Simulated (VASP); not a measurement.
# Ga2PN (R3m) in VASP: a series of runs

The runs below take Ga2PN through band structure, with PBEsol.

Program: VASP 6.6.1. These are calculated values, not measurements. Logs are shortened: lines on timing, memory, paths and dates and some standing lists are left out, and cuts for length are marked.

## 1. Starting point

The structure is trigonal, space group R3m (No. 160). The conventional cell has a = 3.508 Å, b = 3.508 Å, c = 17.485 Å, α = 90.00°, β = 90.00°, γ = 120.00°. Around Ga (site symmetry 3m) lie 3 N at 2.10 Å and 1 P at 2.34 Å. Around Ga (site symmetry 3m) lie 1 N at 1.95 Å. N (site symmetry 3m) has 4 Ga at 1.95 to 2.10 Å as nearest neighbours. P (site symmetry 3m) is surrounded by 4 Ga at 2.25 to 2.34 Å.

The cell comes from a database or a generator and needn't be the stable form of this composition.

## 2. Band structure, PBEsol

INCAR reads:

```
PREC = Accurate
ENCUT = 520
EDIFF = 1E-7
ISMEAR = 0
SIGMA = 0.02
LREAL = F
LASPH = T
NELM = 100
ALGO = Normal
ISIF = 2
LWAVE = F
LCHARG = F
GGA = PS
NBANDS = 26
KPAR = 4
```

KPOINTS reads:

```
regular mesh
0
Gamma
  8 8 8
```

POSCAR reads:

```
Ga2PN                                   
1.0
    0.0000000000     -2.4805361939     -2.4805361939
   -2.4805361939      0.0000000000     -2.4805361939
    2.5381306184      2.5381306184     -5.0186668123
  Ga              N               P             
     2     1     1
Direct
     0.5108254847514331    0.5108254847514331    0.4675235457457009
     0.9869935657855927    0.9869935657855928    0.0390193026432211
     0.8754652160898818    0.8754652160898819    0.3736043517303540
     0.3767157333730921    0.3767157333730921    0.8698527998807239
```

KPOINTS_OPT reads:

```
path GLB1,BZGX,QFP1Z,LP
20
line-mode
reciprocal
 0.0000000000  0.0000000000  0.0000000000  G
 0.0000000000 -0.5000000000  0.0000000000  L

 0.0000000000 -0.5000000000  0.0000000000  L
 0.3750000000 -0.3125000000  0.1875000000  B1

 0.3125000000 -0.3125000000  0.5000000000  B
 0.0000000000  0.0000000000  0.5000000000  Z

 0.0000000000  0.0000000000  0.5000000000  Z
 0.0000000000  0.0000000000  0.0000000000  G

 0.0000000000  0.0000000000  0.0000000000  G
 0.3437500000 -0.3437500000  0.0000000000  X

 0.3437500000 -0.3125000000  0.3437500000  Q
 0.5000000000  0.0000000000  0.5000000000  F

 0.5000000000  0.0000000000  0.5000000000  F
 0.4687500000  0.0000000000  0.6562500000  P1

 0.4687500000  0.0000000000  0.6562500000  P1
 0.0000000000  0.0000000000  0.5000000000  Z

 0.0000000000 -0.5000000000  0.0000000000  L
 0.0000000000 -0.4687500000  0.3437500000  P
```

Potentials or basis: VASP PAW PBE potentials, release 64 (Ga_d, N, P).

Started as:

```
$ cat potpaw_PBE.64/Ga_d/POTCAR potpaw_PBE.64/N/POTCAR potpaw_PBE.64/P/POTCAR > POTCAR
$ mpirun -np 4 vasp_std > vasp.out
```

OUTCAR:

```text
PREC = Accurate
   ENCUT = 520
   EDIFF = 1E-7
   ISMEAR = 0
   LREAL = F
   LASPH = T
   NELM = 100
   ISIF = 2
   GGA = PS

 ion  position               nearest neighbor table
   1  0.511  0.511  0.468-   3 2.10   3 2.10   3 2.10   4 2.34
   2  0.987  0.987  0.039-   3 1.95   4 2.25   4 2.25   4 2.25
   3  0.875  0.875  0.374-   2 1.95   1 2.10   1 2.10   1 2.10
   4  0.377  0.377  0.870-   2 2.25   2 2.25   2 2.25   1 2.34

  LATTYP: Found a trigonal (rhomboedric) cell.
 ALAT       =     6.1701888662
 COS(alpha) =     0.8383803280

  Lattice vectors:

 A1 = (   2.5381306184,   5.0186668123,  -2.5381306184)
 A2 = (   5.0186668123,   2.5381306184,  -2.5381306184)
 A3 = (   2.5381306184,   2.5381306184,  -5.0186668123)

Analysis of symmetry for initial positions (statically):
=====================================================================
 Subroutine PRICEL returns:
 Original cell was already a primitive cell.

 Routine SETGRP: Setting up the symmetry group for a
 trigonal (rhombohedral) supercell.

 Subroutine GETGRP returns: Found  6 space group operations
 (whereof  6 operations were pure point group operations)
 out of a pool of 12 trial point group operations.

The static configuration has the point symmetry C_3v.

Analysis of symmetry for dynamics (positions and initial velocities):
=====================================================================
 Subroutine PRICEL returns:
 Original cell was already a primitive cell.

 Routine SETGRP: Setting up the symmetry group for a
 trigonal (rhombohedral) supercell.

 Subroutine GETGRP returns: Found  6 space group operations
 (whereof  6 operations were pure point group operations)
 out of a pool of 12 trial point group operations.

The dynamic configuration has the point symmetry C_3v.

 Subroutine INISYM returns: Found  6 space group operations
 (whereof  6 operations are pure point group operations),
 and found     1 'primitive' translations

----------------------------------------------------------------------------------------

                                     Primitive cell

  volume of cell :      62.1147

  direct lattice vectors                    reciprocal lattice vectors
     0.000000000 -2.480536194 -2.480536194     0.101359666 -0.301778979 -0.101359666
    -2.480536194  0.000000000 -2.480536194    -0.301778979  0.101359666 -0.101359666
     2.538130618  2.538130618 -5.018666812     0.099059646  0.099059646 -0.099059646

  length of vectors
     3.508007927  3.508007927  6.170188866     0.334092975  0.334092975  0.171576340

  position of ions in fractional coordinates (direct lattice)
     0.510825485  0.510825485  0.467523546
     0.986993566  0.986993566  0.039019303
     0.875465216  0.875465216  0.373604352
     0.376715733  0.376715733  0.869852800

  ion indices of the primitive-cell ions
   primitive index   ion index
                 1           1
                 2           2
                 3           3
                 4           4

----------------------------------------------------------------------------------------

 KPOINTS: regular mesh

Automatic generation of k-mesh.
 Grid dimensions read from file:
 generate k-points for:    8    8    8

 Generating k-lattice:

  Cartesian coordinates                     Fractional coordinates (reciprocal lattice)
     0.012669958 -0.037722372 -0.012669958     0.125000000  0.000000000  0.000000000
    -0.037722372  0.012669958 -0.012669958     0.000000000  0.125000000  0.000000000
     0.012382456  0.012382456 -0.012382456     0.000000000  0.000000000  0.125000000

  Length of vectors
     0.041761622  0.041761622  0.021447043

  Shift w.r.t. Gamma in fractional coordinates (k-lattice)
     0.000000000  0.000000000  0.000000000

 Subroutine IBZKPT returns following result:
 ===========================================

 Found     65 irreducible k-points:

 Following reciprocal coordinates:
            Coordinates               Weight
  0.000000  0.000000  0.000000      1.000000
  0.125000  0.000000  0.000000      6.000000
  0.250000  0.000000  0.000000      6.000000
  0.375000  0.000000  0.000000      6.000000
  0.500000  0.000000  0.000000      3.000000
  0.125000  0.125000  0.000000      6.000000
[... 16 lines left out ...]
  0.250000  0.000000  0.125000      6.000000
  0.375000  0.000000  0.125000      6.000000
 [... further k-points ...]
   k-points           NKPTS =     65   k-points in BZ     NKDIM =     65   number of bands    NBANDS=     26
   number of dos      NEDOS =    301   number of ions     NIONS =      4
   total plane-waves  NPLWV =  37632
   dimension x,y,z NGX =    28 NGY =   28 NGZ =   48
   dimension x,y,z NGXF=    56 NGYF=   56 NGZF=   96
   ions per type =               2   1   1
   NGX,Y,Z   is equivalent  to a cutoff of  13.27, 13.27, 12.93 a.u.
   NGXF,Y,Z  is equivalent  to a cutoff of  26.54, 26.54, 25.87 a.u.
 SYSTEM =  unknown system
   PREC   = accura    normal or accurate (medium, high low for compatibility)
   ISTART =      0    job   : 0-new  1-cont  2-samecut
   ICHARG =      2    charge: 1-file 2-atom 10-const
   ISPIN  =      1    spin polarized calculation?
   LNONCOLLINEAR =      F non collinear calculations
   LSORBIT =      F    spin-orbit coupling
   LASPH  =      T    aspherical Exc in radial PAW
   ENCUT  =  520.0 eV  38.22 Ry    6.18 a.u.   6.52  6.52 11.47*2*pi/ulx,y,z
   NELM   =    100;   NELMIN=  2; NELMDL= -5     # of ELM steps
   EDIFF  = 0.1E-06   stopping-criterion for ELM
   LREAL  =      F    real-space projection
   EDIFFG = 0.1E-05   stopping-criterion for IOM
   NSW    =      0    number of steps for IOM
   IBRION =     -1    ionic relax: 0-MD 1-quasi-New 2-CG
   NFREE  =      0    steps in history (QN), initial steepest desc. (CG)
   ISIF   =      2    stress and relaxation
   ISYM   =      2    0-nonsym 1-usesym 2-fastsym
   POTIM  = 0.5000    time-step for ionic-motion
   TEBEG  =    0.0;   TEEND  =   0.0 temperature during run
   PSTRESS=    0.0 pullay stress
   NELECT =      36.0000    total number of electrons
   NUPDOWN=      -1.0000    fix difference up-down
   EMIN   =  10.00;   EMAX   =-10.00  energy-range for DOS
   EFERMI =   0.00;   METHOD = LEGACY
   ISMEAR =     0;   SIGMA  =   0.02  broadening in eV -4-tet -1-fermi 0-gaus
   EFERMI_NEDOS =   21; number of points for ismear=-14 and -15
   IALGO  =     38    algorithm
   IMIX   =      4    mixing-type and parameters
     AMIX     =   0.40;   BMIX     =  1.00
     AMIX_MAG =   1.60;   BMIX_MAG =  1.00
  volume/ion in A,a.u.               =      15.53       104.79
  Fermi-wavevector in a.u.,A,eV,Ry     =   1.364932  2.579347 25.348173  1.863038
  Thomas-Fermi vector in A             =   2.491204
   LORBIT       =      0    0 simple, 1 ext, 2 COOP (PROOUT), +10 PAW based schemes
   GGA     = PS    functional components
   LHFCALC =     F    Hartree Fock is set to
   AEXX    =    0.0000 exact exchange contribution
   IVDW    =     0    specifies the selected vdW correction
   LEPSILON=     F    determine dielectric tensor
   LRPA    =     F    only Hartree local field effects (RPA)
 non-spin polarized calculation
 Gauss-broadening in eV      SIGMA  =   0.02
  energy-cutoff  :      520.00
  volume of cell :       62.11
 maximum number of plane-waves:      1719
 NGX is ok and might be reduce to    28
   NGX = 13   NGY = 13   NGZ = 23

 number of electron      35.9999996 magnetization

 Free energy of the ion-electron system (eV)
  ---------------------------------------------------
  ext. energy  EPLUGINS =         0.00000000
  ---------------------------------------------------
  free energy    TOTEN  =       -21.96042461 eV

  energy without entropy =      -21.96013645  energy(sigma->0) =      -21.96028053

 E-fermi :   5.9243     XC(G=0): -10.8524

 val. band max:        5.9239241882   @ k =   0.0000   0.0000   0.3750
 cond. band min:       5.9650552420   @ k =   0.0000   0.0000   0.2500
 fundamental gap:      0.0411310538
 Fermi energy:         5.9243127535

 k-point     1 :       0.0000    0.0000    0.0000
  band No.  band energies     occupation
      1     -10.4590      2.00000
      2      -9.4386      2.00000
      3      -9.4386      2.00000
      4      -9.4105      2.00000
      5      -9.3417      2.00000
      6      -9.3417      2.00000
[... 18 lines left out ...]
     25      12.0102      0.00000
     26      13.4070      0.00000

 k-point     2 :       0.1250    0.0000    0.0000
  band No.  band energies     occupation
      1     -10.4213      2.00000
      2      -9.4798      2.00000
      3      -9.4276      2.00000
      4      -9.3506      2.00000
      5      -9.3389      2.00000
      6      -9.3130      2.00000
[... 18 lines left out ...]
     25      12.4466      0.00000
     26      13.8671      0.00000

 k-point     3 :       0.2500    0.0000    0.0000
  band No.  band energies     occupation
      1     -10.3545      2.00000
      2      -9.4882      2.00000
      3      -9.4064      2.00000
      4      -9.3629      2.00000
      5      -9.3261      2.00000
      6      -9.1886      2.00000
[... 18 lines left out ...]
     25      13.8471      0.00000
     26      13.8886      0.00000

 k-point     4 :       0.3750    0.0000    0.0000
  band No.  band energies     occupation
      1     -10.3166      2.00000
      2      -9.4776      2.00000
      3      -9.3946      2.00000
      4      -9.3753      2.00000
      5      -9.3032      2.00000
      6      -9.1318      2.00000
[... 18 lines left out ...]
     25      14.0046      0.00000
     26      14.9879      0.00000

 k-point     5 :       0.5000    0.0000    0.0000
  band No.  band energies     occupation
      1     -10.3074      2.00000
      2      -9.4716      2.00000
      3      -9.3920      2.00000
      4      -9.3798      2.00000
      5      -9.2911      2.00000
      6      -9.1404      2.00000
[... 18 lines left out ...]
     25      13.8373      0.00000
     26      14.8171      0.00000

 k-point     6 :       0.1250    0.1250    0.0000
  band No.  band energies     occupation
      1     -10.4201      2.00000
      2      -9.4791      2.00000
      3      -9.4279      2.00000
      4      -9.3498      2.00000
      5      -9.3390      2.00000
      6      -9.3127      2.00000
[... 427 lines left out ...]
 k-point    21 :       0.5000    0.5000    0.0000
  band No.  band energies     occupation
      1     -10.3118      2.00000
      2      -9.4869      2.00000
      3      -9.3966      2.00000
      4      -9.3855      2.00000
      5      -9.2910      2.00000
      6      -9.1253      2.00000
[... 18 lines left out ...]
     25      15.4375      0.00000
     26      16.1129      0.00000

 k-point    22 :       0.0000    0.0000    0.1250
  band No.  band energies     occupation
      1     -10.4541      2.00000
      2      -9.4382      2.00000
      3      -9.4382      2.00000
      4      -9.4028      2.00000
      5      -9.3414      2.00000
      6      -9.3414      2.00000
[... 18 lines left out ...]
     25      12.0893      0.00000
     26      13.6288      0.00000

 k-point    23 :       0.2500    0.0000    0.1250
  band No.  band energies     occupation
      1     -10.3560      2.00000
      2      -9.4906      2.00000
      3      -9.4077      2.00000
      4      -9.3622      2.00000
      5      -9.3262      2.00000
      6      -9.1890      2.00000
[... 18 lines left out ...]
     25      13.9240      0.00000
     26      14.3996      0.00000

 k-point    24 :       0.3750    0.0000    0.1250
  band No.  band energies     occupation
      1     -10.3183      2.00000
      2      -9.4817      2.00000
      3      -9.3961      2.00000
      4      -9.3750      2.00000
      5      -9.3031      2.00000
      6      -9.1273      2.00000
[... 18 lines left out ...]
     25      15.0206      0.00000
     26      15.1105      0.00000

 [... further k-points ...]

------------------------ aborting loop because EDIFF is reached ----------------------------------------

  FORCE on cell =-STRESS in cart. coord.  units (eV):
  Direction    XX          YY          ZZ          XY          YZ          ZX
  --------------------------------------------------------------------------------------
  -------------------------------------------------------------------------------------
  Total        0.0442143      0.0442143      0.0442143      0.0263281     -0.0263281     -0.0263281
  in kB        1.1404582      1.1404582      1.1404582      0.6791027     -0.6791027     -0.6791027
  external PRESSURE =       1.1404582 kB  Pullay stress =       0.0000000 kB

 VOLUME and BASIS-vectors are now :
 -----------------------------------------------------------------------------
  energy-cutoff  :      520.00
  volume of cell :       62.11
      direct lattice vectors                 reciprocal lattice vectors
     0.000000000 -2.480536194 -2.480536194     0.101359666 -0.301778979 -0.101359666
    -2.480536194  0.000000000 -2.480536194    -0.301778979  0.101359666 -0.101359666
     2.538130618  2.538130618 -5.018666812     0.099059646  0.099059646 -0.099059646

 POSITION                                       TOTAL-FORCE (eV/Angst)
 -----------------------------------------------------------------------------------
     -0.08049     -0.08049     -4.88059        -0.007245     -0.007245      0.007245
     -2.34924     -2.34924     -5.09237         0.001113      0.001113     -0.001113
     -1.22337     -1.22337     -6.21824        -0.001974     -0.001974      0.001974
      1.27334      1.27334     -6.23442         0.008106      0.008106     -0.008106
 -----------------------------------------------------------------------------------
    total drift:                                0.000201      0.000201     -0.000192

  FREE ENERGIE OF THE ION-ELECTRON SYSTEM (eV)
  ---------------------------------------------------
  free  energy   TOTEN  =       -21.9604246083 eV

  energy  without entropy=      -21.9601364534  energy(sigma->0) =      -21.96028053
```

Run time: 2.2 min. Hardware: 4 MPI ranks of Intel Xeon Platinum 8488C (Sapphire Rapids), shared host; peak memory 0.28 GiB.

Results:

```yaml
Free_energy: -21.9604 eV
Pressure: 0.1 GPa
Largest_force: 0.014 eV/Å
Band_gap_along_the_path: none (metal or under the smearing width)
```

Forces on the atoms (eV/Å):
```
Ga  -0.007 -0.007  0.007
Ga   0.001  0.001 -0.001
N   -0.002 -0.002  0.002
P    0.008  0.008 -0.008
```

Levels at the corners of the path, in eV from the Fermi level:
| point | band 15 | band 16 | band 17 | band 18 | band 19 | band 20 | band 21 | band 22 |
| --- | --- | --- | --- | --- | --- | --- | --- | --- |
| Γ | -2.78 | -1.52 | -1.08 | 0.15 | 0.15 | 3.96 | 4.99 | 4.99 |
| L | -4.52 | -4.19 | -3.81 | -1.88 | 1.96 | 2.96 | 3.24 | 4.74 |
| L | -4.52 | -4.19 | -3.81 | -1.88 | 1.96 | 2.96 | 3.24 | 4.74 |
| B1 | -5.25 | -4.55 | -3.53 | -2.79 | 2.15 | 2.86 | 3.71 | 5.97 |
| B | -5.25 | -4.55 | -3.53 | -2.79 | 2.15 | 2.86 | 3.71 | 5.97 |
| Z | -2.74 | -2.74 | -0.03 | -0.03 | 0.60 | 3.52 | 4.36 | 5.27 |
| Z | -2.74 | -2.74 | -0.03 | -0.03 | 0.60 | 3.52 | 4.36 | 5.27 |
| Γ | -2.78 | -1.52 | -1.08 | 0.15 | 0.15 | 3.96 | 4.99 | 4.99 |
| Γ | -2.78 | -1.52 | -1.08 | 0.15 | 0.15 | 3.96 | 4.99 | 4.99 |
| X | -5.41 | -4.49 | -3.63 | -2.82 | 2.13 | 3.32 | 3.59 | 5.50 |
| Q | -5.41 | -4.49 | -3.63 | -2.82 | 2.13 | 3.32 | 3.59 | 5.50 |
| F | -4.01 | -3.88 | -2.11 | -1.47 | 0.46 | 2.06 | 2.27 | 5.40 |
| F | -4.01 | -3.88 | -2.11 | -1.47 | 0.46 | 2.06 | 2.27 | 5.40 |
| P1 | -4.00 | -3.96 | -2.73 | -1.57 | 0.82 | 2.39 | 2.58 | 4.96 |
| P1 | -4.00 | -3.96 | -2.73 | -1.57 | 0.82 | 2.39 | 2.58 | 4.96 |
| Z | -2.74 | -2.74 | -0.03 | -0.03 | 0.60 | 3.52 | 4.36 | 5.27 |
| L | -4.52 | -4.19 | -3.81 | -1.88 | 1.96 | 2.96 | 3.24 | 4.74 |
| P | -4.00 | -3.96 | -2.73 | -1.57 | 0.82 | 2.39 | 2.58 | 4.96 |

Caveat: the PAW data sets were made with another functional, which shifts forces and pressure a little.

(Part 1 of 2 ends here.)
